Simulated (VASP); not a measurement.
The cell holds one ZnSe (zinc blende) (110) slab, with vacuum along c, ions free to move until forces fall under 0.03 eV/Å, no reconstruction beyond this cell, dipole correction on. Ionisation potential and electron affinity count from the cell's own band edges, surface states included.

Consider the following.

```
ZnSe
1.0
    5.74126     0.00000     0.00000
    0.00000     4.05968     0.00000
    0.00000     0.00000    27.36757
Zn Se
6 6
Direct
  0.94407   0.00000   0.66777
  0.51745   0.50000   0.61584
  0.01481   0.00000   0.53491
  0.51481   0.50000   0.46509
  0.01745   0.00000   0.38416
  0.44407   0.50000   0.33223
  0.26564   0.00000   0.61006
  0.74605   0.50000   0.69194
  0.26198   0.00000   0.46114
  0.76198   0.50000   0.53886
  0.24605   0.00000   0.30806
  0.76564   0.50000   0.38994
```

All values below come from PBE GGA, VASP's PBE PAW potentials (set 64) (plane waves; VASP). Run with 400 eV cut-off, 4×5×1 Γ-centred mesh, Gaussian smearing of 0.050 eV, potentials Zn Se.

Slab and bulk use different k-meshes, so the surface energy is good to a few per cent at best.

Task: Predict its surface energy, ionisation potential, electron affinity, band gap (on the k-mesh).

Result: 
The surface energy is 0.32 J/m² and the ionisation potential is 5.69 eV. The electron affinity comes out as 4.07 eV and the band gap (on the k-mesh) is 1.62 eV.

The cell is a thin slab with vacuum, built from ZnSe (zinc blende): (110) face.
